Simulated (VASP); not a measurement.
# YbTl3 (Pm-3m) in VASP: single point with LDA

Aim: the single point of YbTl3 with LDA.

Program: VASP 6.6.1. These are calculated values, not measurements. Logs are shortened: lines on timing, memory, paths and dates and some standing lists are left out, and cuts for length are marked.

## (1) The cell of the first run

Symmetry: Pm-3m, No. 221, cubic system. Conventional cell: a = 4.628 Å, b = 4.628 Å, c = 4.628 Å, α = 90.00°, β = 90.00°, γ = 90.00°. Within 4.3 Å of Tl (site symmetry 4/mmm) lie 8 Tl at 3.27 Å and 4 Yb at 3.27 Å. Yb (site symmetry m-3m) has 12 Tl at 3.27 Å within 4.3 Å.

## (2) Single point, LDA

INCAR

```
SYSTEM = YbTl3
  PREC = Accurate
  ENCUT = 600
  EDIFF = 1E-6
  ISMEAR = 1
  SIGMA = 0.096
  LREAL = .False.
  LASPH = .True.
  NELM = 200
  ALGO = Normal
  ISIF = 2
  LWAVE = .False.
  LCHARG = .True.
  GGA = CA
  LELF = .True.
  LVHAR = .True.
  NBANDS = 40
  GGA_COMPAT = .False.
  LMAXMIX = 6
```

KPOINTS

```
Automatic mesh
0
Gamma
  5 5 5
  0 0 0
```

POSCAR

```
YbTl3
1.0
    4.6282120000      0.0000000000      0.0000000000
    0.0000000000      4.6282120000      0.0000000000
    0.0000000000      0.0000000000      4.6282120000
Tl Yb
3 1
Direct
    0.0000000000      0.5000000000      0.5000000000
    0.5000000000      0.0000000000      0.5000000000
    0.5000000000      0.5000000000      0.0000000000
    0.0000000000      0.0000000000      0.0000000000
```

Potentials or basis: VASP PAW PBE potentials, release 64 (Tl_d, Yb).

Run with:

```bash
$ cat potpaw_PBE.64/Tl_d/POTCAR potpaw_PBE.64/Yb/POTCAR > POTCAR
$ mpirun -np 1 vasp_std > vasp.out
```

OUTCAR:

```text
SYSTEM = YbTl3
   PREC = Accurate
   ENCUT = 600
   EDIFF = 1E-6
   ISMEAR = 1
   LREAL = .False.
   LASPH = .True.
   NELM = 200
   ISIF = 2
   GGA = CA

 ion  position               nearest neighbor table
   1  0.000  0.500  0.500-   2 3.27   3 3.27   4 3.27   3 3.27   4 3.27   2 3.27   4 3.27   4 3.27
                             2 3.27   3 3.27   3 3.27   2 3.27
   2  0.500  0.000  0.500-   1 3.27   3 3.27   4 3.27   3 3.27   4 3.27   1 3.27   3 3.27   3 3.27
                             1 3.27   4 3.27   4 3.27   1 3.27
   3  0.500  0.500  0.000-   1 3.27   2 3.27   4 3.27   1 3.27   2 3.27   2 3.27   4 3.27   2 3.27
                             1 3.27   4 3.27   1 3.27   4 3.27
   4  0.000  0.000  0.000-   1 3.27   2 3.27   3 3.27   1 3.27   2 3.27   1 3.27   3 3.27   1 3.27
                             2 3.27   3 3.27   2 3.27   3 3.27

  LATTYP: Found a simple cubic cell.
 ALAT       =     4.6282120000

  Lattice vectors:

 A1 = (   4.6282120000,   0.0000000000,   0.0000000000)
 A2 = (   0.0000000000,   4.6282120000,   0.0000000000)
 A3 = (   0.0000000000,   0.0000000000,   4.6282120000)

Analysis of symmetry for initial positions (statically):
=====================================================================
 Subroutine PRICEL returns:
 Original cell was already a primitive cell.

 Routine SETGRP: Setting up the symmetry group for a
 simple cubic supercell.

 Subroutine GETGRP returns: Found 48 space group operations
 (whereof 48 operations were pure point group operations)
 out of a pool of 48 trial point group operations.

The static configuration has the point symmetry O_h .

Analysis of symmetry for dynamics (positions and initial velocities):
=====================================================================
 Subroutine PRICEL returns:
 Original cell was already a primitive cell.

 Routine SETGRP: Setting up the symmetry group for a
 simple cubic supercell.

 Subroutine GETGRP returns: Found 48 space group operations
 (whereof 48 operations were pure point group operations)
 out of a pool of 48 trial point group operations.

The dynamic configuration has the point symmetry O_h .

 Subroutine INISYM returns: Found 48 space group operations
 (whereof 48 operations are pure point group operations),
 and found     1 'primitive' translations

----------------------------------------------------------------------------------------

                                     Primitive cell

[... 79 lines left out ...]
   EDIFF  = 0.1E-05   stopping-criterion for ELM
   LREAL  =      F    real-space projection
   EDIFFG = 0.1E-04   stopping-criterion for IOM
   NSW    =      0    number of steps for IOM
   IBRION =     -1    ionic relax: 0-MD 1-quasi-New 2-CG
   NFREE  =      0    steps in history (QN), initial steepest desc. (CG)
   ISIF   =      2    stress and relaxation
   ISYM   =      2    0-nonsym 1-usesym 2-fastsym
   POTIM  = 0.5000    time-step for ionic-motion
   TEBEG  =    0.0;   TEEND  =   0.0 temperature during run
   PSTRESS=    0.0 pullay stress
   NELECT =      63.0000    total number of electrons
   NUPDOWN=      -1.0000    fix difference up-down
   EMIN   =  10.00;   EMAX   =-10.00  energy-range for DOS
   EFERMI =   0.00;   METHOD = LEGACY
   ISMEAR =     1;   SIGMA  =   0.10  broadening in eV -4-tet -1-fermi 0-gaus
   EFERMI_NEDOS =   21; number of points for ismear=-14 and -15
   IALGO  =     38    algorithm
   IMIX   =      4    mixing-type and parameters
     AMIX     =   0.40;   BMIX     =  1.00
     AMIX_MAG =   1.60;   BMIX_MAG =  1.00
  volume/ion in A,a.u.               =      24.78       167.25
  Fermi-wavevector in a.u.,A,eV,Ry     =   1.407479  2.659749 26.953083  1.980996
  Thomas-Fermi vector in A             =   2.529734
   LORBIT       =      0    0 simple, 1 ext, 2 COOP (PROOUT), +10 PAW based schemes
   GGA     = CA    functional components
   LHFCALC =     F    Hartree Fock is set to
   AEXX    =    0.0000 exact exchange contribution
   IVDW    =     0    specifies the selected vdW correction
   LEPSILON=     F    determine dielectric tensor
   LRPA    =     F    only Hartree local field effects (RPA)
 non-spin polarized calculation
 Methfessel and Paxton  Order N= 1 SIGMA  =   0.10
  energy-cutoff  :      600.00
  volume of cell :       99.14
 maximum number of plane-waves:      3322
 NGX is ok and might be reduce to    40
   NGX = 19   NGY = 19   NGZ = 19

 number of electron      62.9999981 magnetization

 Free energy of the ion-electron system (eV)
  ---------------------------------------------------
  ext. energy  EPLUGINS =         0.00000000
  ---------------------------------------------------
  free energy    TOTEN  =       -14.35212239 eV

  energy without entropy =      -14.35055643  energy(sigma->0) =      -14.35160040

 E-fermi :   6.5120     XC(G=0): -11.3254

 val. band max:        6.5076315517   @ k =   0.4000   0.2000   0.0000
 cond. band min:       6.6338148953   @ k =   0.4000   0.4000   0.0000
 fundamental gap:      0.1261833436
 Fermi energy:         6.5120457307

 k-point     1 :       0.0000    0.0000    0.0000
  band No.  band energies     occupation
      1     -44.8024      2.00000
      2     -17.3486      2.00000
      3     -17.3486      2.00000
      4     -17.3486      2.00000
      5      -5.5851      2.00000
      6      -5.5273      2.00000
[... 419 lines left out ...]
     39      12.0483      0.00000
     40      14.6085      0.00000

------------------------ aborting loop because EDIFF is reached ----------------------------------------

  FORCE on cell =-STRESS in cart. coord.  units (eV):
  Direction    XX          YY          ZZ          XY          YZ          ZX
  --------------------------------------------------------------------------------------
  -------------------------------------------------------------------------------------
  Total        0.1673141      0.1673141      0.1673141      0.0000000      0.0000000     -0.0000000
  in kB        2.7039795      2.7039795      2.7039795      0.0000000      0.0000000     -0.0000000
  external PRESSURE =       2.7039795 kB  Pullay stress =       0.0000000 kB

 VOLUME and BASIS-vectors are now :
 -----------------------------------------------------------------------------
  energy-cutoff  :      600.00
  volume of cell :       99.14
      direct lattice vectors                 reciprocal lattice vectors
     4.628212000  0.000000000  0.000000000     0.216066161  0.000000000  0.000000000
     0.000000000  4.628212000  0.000000000     0.000000000  0.216066161  0.000000000
     0.000000000  0.000000000  4.628212000     0.000000000  0.000000000  0.216066161

 POSITION                                       TOTAL-FORCE (eV/Angst)
 -----------------------------------------------------------------------------------
      0.00000      2.31411      2.31411         0.000000      0.000000      0.000000
      2.31411      0.00000      2.31411         0.000000      0.000000      0.000000
      2.31411      2.31411      0.00000         0.000000      0.000000      0.000000
      0.00000      0.00000      0.00000         0.000000      0.000000      0.000000
 -----------------------------------------------------------------------------------
    total drift:                               -0.000000     -0.000000     -0.000000

  FREE ENERGIE OF THE ION-ELECTRON SYSTEM (eV)
  ---------------------------------------------------
  free  energy   TOTEN  =       -14.3521223880 eV

  energy  without entropy=      -14.3505564310  energy(sigma->0) =      -14.35160040
```

Run time: 2 min. Hardware: 1 thread of Intel Xeon (Emerald Rapids), shared host; peak memory 0.23 GiB.

What came out:

| Item | Value |
| --- | --- |
| Free energy | -14.3521 eV |
| Pressure | 0.3 GPa |
| Band gap on the k mesh | zero (an odd number of electrons rules out a gap without spin polarisation) |

Levels at points of the mesh, in eV from the Fermi level:
```tsv
k point	band 29	band 30	band 31	band 32	band 33	band 34	band 35	band 36
(0.00, 0.00, 0.00)	-0.44	-0.29	-0.29	-0.29	3.20	3.68	3.68	3.68
```

Caveat: the PAW data sets were made with another functional, which shifts forces and pressure a little; spin-orbit coupling is left out, which moves the levels of the heavy elements.

The gap in the log of VASP goes by the Fermi energy; the results here count the filled bands.